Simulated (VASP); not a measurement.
Calculation: r2SCAN meta-GGA, VASP's PBE PAW potentials (set 64) (plane waves; VASP).

Input for VASP

File POSCAR:
```
Li2S
1.0
  0.0000000000   2.8415832394   2.8415832394
  2.8415832394   0.0000000000   2.8415832394
  2.8415832394   2.8415832394   0.0000000000
Li S
2 1
Cart
  1.4207916197   1.4207916197   1.4207916197
  4.2623748591   4.2623748591   4.2623748591
  0.0000000000   0.0000000000   0.0000000000
```

### INCAR
```
SYSTEM = Li2S
PREC = Accurate; ENCUT = 520; LREAL = F
LASPH = T
EDIFF = 1E-7; NELM = 100; ALGO = Normal
LMIXTAU = T
ISMEAR = 0; SIGMA = 0.05
METAGGA = R2SCAN
ISIF = 2
LWAVE = F; LCHARG = F
```

KPOINTS:
```
Automatic mesh
0
Gamma
7 7 7
0 0 0
```

POTCAR, in this order: Li_sv S (PBE.64 set). Program: vasp_std.

Output

OUTCAR:
```
 ion  position               nearest neighbor table
   1  0.250  0.250  0.250-   3 2.46   3 2.46   3 2.46   3 2.46
   2  0.750  0.750  0.750-   3 2.46   3 2.46   3 2.46   3 2.46
   3  0.000  0.000  0.000-   2 2.46   2 2.46   2 2.46   1 2.46   2 2.46   1 2.46   1 2.46   1 2.46
  LATTYP: Found a face centered cubic cell.
 ALAT       =     5.6831664788
 Subroutine PRICEL returns:
 Original cell was already a primitive cell.
 Subroutine GETGRP returns: Found 48 space group operations
The static configuration has the point symmetry O_h .
The dynamic configuration has the point symmetry O_h .
 Subroutine INISYM returns: Found 48 space group operations
 Subroutine IBZKPT returns following result:
 Found     20 irreducible k-points:

 Following reciprocal coordinates:
            Coordinates               Weight
  0.000000  0.000000  0.000000      1.000000
  0.142857  0.000000  0.000000      8.000000
  0.285714  0.000000  0.000000      8.000000
  0.428571  0.000000  0.000000      8.000000
  0.142857  0.142857  0.000000      6.000000
  0.285714  0.142857  0.000000     24.000000
  0.428571  0.142857  0.000000     24.000000
 -0.428571  0.142857  0.000000     24.000000
 -0.285714  0.142857  0.000000     24.000000
 -0.142857  0.142857  0.000000     12.000000
  0.285714  0.285714  0.000000      6.000000
  0.428571  0.285714  0.000000     24.000000
 -0.428571  0.285714  0.000000     24.000000
 -0.285714  0.285714  0.000000     12.000000
  0.428571  0.428571  0.000000      6.000000
 -0.428571  0.428571  0.000000     12.000000
  0.428571  0.285714  0.142857     24.000000
 -0.428571  0.285714  0.142857     48.000000
 -0.428571  0.428571  0.142857     24.000000
 -0.285714  0.428571  0.142857     24.000000
   k-points           NKPTS =     20   k-points in BZ     NKDIM =     20   number of bands    NBANDS=     10
   number of dos      NEDOS =    301   number of ions     NIONS =      3
   total plane-waves  NPLWV =  27000
   dimension x,y,z NGX =    30 NGY =   30 NGZ =   30
   dimension x,y,z NGXF=    60 NGYF=   60 NGZF=   60
   ions per type =               2   1
   PREC   = accura    normal or accurate (medium, high low for compatibility)
   ISTART =      0    job   : 0-new  1-cont  2-samecut
   ICHARG =      2    charge: 1-file 2-atom 10-const
   ISPIN  =      1    spin polarized calculation?
   LNONCOLLINEAR =      F non collinear calculations
   LSORBIT =      F    spin-orbit coupling
   INIWAV =      1    electr: 0-lowe 1-rand  2-diag
   ENCUT  =  520.0 eV  38.22 Ry    6.18 a.u.   7.47  7.47  7.47*2*pi/ulx,y,z
   NELM   =    100;   NELMIN=  2; NELMDL= -5     # of ELM steps
   EDIFF  = 0.1E-06   stopping-criterion for ELM
   LREAL  =      F    real-space projection
   NLSPLINE    = F    spline interpolate recip. space projectors
   LMAXMIX     =    2 max onsite mixed and CHGCAR
   VOSKOWN=      0    Vosko Wilk Nusair interpolation
   EDIFFG = 0.1E-05   stopping-criterion for IOM
   NSW    =      0    number of steps for IOM
   NBLOCK =      1;   KBLOCK =      1    inner block; outer block
   IBRION =     -1    ionic relax: 0-MD 1-quasi-New 2-CG
   NFREE  =      0    steps in history (QN), initial steepest desc. (CG)
   ISIF   =      2    stress and relaxation
   ISYM   =      2    0-nonsym 1-usesym 2-fastsym
   TEIN   =    0.0    initial temperature
   TEBEG  =    0.0;   TEEND  =   0.0 temperature during run
   SMASS  =  -3.00    Nose mass-parameter (am)
   PSTRESS=    0.0 pullay stress
   NELECT =      12.0000    total number of electrons
   EFERMI =   0.00;   METHOD = LEGACY
   ISMEAR =     0;   SIGMA  =   0.05  broadening in eV -4-tet -1-fermi 0-gaus
   IALGO  =     38    algorithm
   LDIAG  =      T    sub-space diagonalisation (order eigenvalues)
   IMIX   =      4    mixing-type and parameters
     AMIX     =   0.40;   BMIX     =  1.00
...
```

### OSZICAR
```
       N       E                     dE             d eps       ncg     rms          rms(c)
DAV:   1     0.353874048720E+02    0.35387E+02   -0.59555E+03   400   0.119E+03
DAV:   2    -0.122167248745E+02   -0.47604E+02   -0.45456E+02   484   0.212E+02
DAV:   3    -0.191199930720E+02   -0.69033E+01   -0.68786E+01   722   0.608E+01
DAV:   4    -0.194183901456E+02   -0.29840E+00   -0.29811E+00   594   0.153E+01
DAV:   5    -0.194255084599E+02   -0.71183E-02   -0.71178E-02   596   0.202E+00    0.406E+00
DAV:   6    -0.172977836625E+02    0.21277E+01   -0.83356E-01   586   0.726E+00    0.421E+00
DAV:   7    -0.171584380003E+02    0.13935E+00   -0.27525E-01   424   0.587E+00    0.154E+00
DAV:   8    -0.181263008539E+02   -0.96786E+00   -0.46389E-01   428   0.556E+00    0.113E+00
DAV:   9    -0.173278646553E+02    0.79844E+00   -0.18361E-01   406   0.500E+00    0.660E-01
DAV:  10    -0.170831055189E+02    0.24476E+00   -0.15035E-01   474   0.520E+00    0.188E-01
DAV:  11    -0.170807904153E+02    0.23151E-02   -0.36254E-03   554   0.842E-01    0.197E-01
DAV:  12    -0.173675965864E+02   -0.28681E+00   -0.10436E-01   400   0.482E+00    0.323E-01
DAV:  13    -0.173651525506E+02    0.24440E-02   -0.12091E-02   406   0.162E+00    0.387E-01
DAV:  14    -0.173460806917E+02    0.19072E-01   -0.55301E-03   404   0.111E+00    0.480E-01
DAV:  15    -0.173493916117E+02   -0.33109E-02   -0.15689E-03   408   0.569E-01    0.314E-01
DAV:  16    -0.173683794422E+02   -0.18988E-01   -0.14622E-02   400   0.160E+00    0.264E-01
DAV:  17    -0.173776298794E+02   -0.92504E-02   -0.39533E-03   400   0.753E-01    0.195E-01
DAV:  18    -0.173804020607E+02   -0.27722E-02   -0.88314E-04   412   0.381E-01    0.115E-01
DAV:  19    -0.173813079423E+02   -0.90588E-03   -0.92481E-04   402   0.378E-01    0.158E-02
DAV:  20    -0.173813482598E+02   -0.40318E-04   -0.15551E-04   502   0.142E-01    0.373E-02
DAV:  21    -0.173813718459E+02   -0.23586E-04   -0.40231E-05   414   0.901E-02    0.238E-02
DAV:  22    -0.173813952035E+02   -0.23358E-04   -0.24910E-05   430   0.574E-02    0.492E-03
DAV:  23    -0.173813914102E+02    0.37933E-05   -0.53519E-06   468   0.309E-02    0.117E-03
DAV:  24    -0.173813945988E+02   -0.31886E-05   -0.69691E-07   436   0.119E-02    0.282E-03
DAV:  25    -0.173813941355E+02    0.46330E-06   -0.14823E-07   426   0.555E-03    0.226E-03
DAV:  26    -0.173813953226E+02   -0.11871E-05   -0.10563E-07   410   0.384E-03    0.111E-03
DAV:  27    -0.173813955852E+02   -0.26260E-06   -0.40054E-08   214   0.228E-03    0.199E-04
DAV:  28    -0.173813957107E+02   -0.12547E-06   -0.25790E-08   212   0.177E-03    0.363E-04
DAV:  29    -0.173813957478E+02   -0.37095E-07   -0.70908E-09   210   0.989E-04
   1 F= -.17381396E+02 E0= -.17381396E+02  d E =-.700635E-13
```

### OUTCAR
```
------------------------ aborting loop because EDIFF is reached ----------------------------------------
  FORCE on cell =-STRESS in cart. coord.  units (eV):
  Direction    XX          YY          ZZ          XY          YZ          ZX
  --------------------------------------------------------------------------------------
  Total        0.0226752      0.0226752      0.0226752      0.0000000      0.0000000      0.0000000
  in kB        0.7916825      0.7916825      0.7916825      0.0000000      0.0000000      0.0000000
  external PRESSURE =       0.7916825 kB  Pullay stress =       0.0000000 kB
  volume of cell :       45.89
      direct lattice vectors                 reciprocal lattice vectors
     0.000000000  2.841583239  2.841583239    -0.175958245  0.175958245  0.175958245
     2.841583239  0.000000000  2.841583239     0.175958245 -0.175958245  0.175958245
     2.841583239  2.841583239  0.000000000     0.175958245  0.175958245 -0.175958245
 POSITION                                       TOTAL-FORCE (eV/Angst)
 -----------------------------------------------------------------------------------
      1.42079      1.42079      1.42079         0.000000      0.000000     -0.000000
      4.26237      4.26237      4.26237        -0.000000     -0.000000      0.000000
      0.00000      0.00000      0.00000        -0.000000     -0.000000     -0.000000
 -----------------------------------------------------------------------------------
    total drift:                                0.000000     -0.000000      0.000000
  FREE ENERGIE OF THE ION-ELECTRON SYSTEM (eV)
  ---------------------------------------------------
  free  energy   TOTEN  =       -17.3813957478 eV

  energy  without entropy=      -17.3813957478  energy(sigma->0) =      -17.38139575
```
(Selected blocks of OUTCAR.)

The compound is Li2S in the antifluorite structure. It was relaxed first.
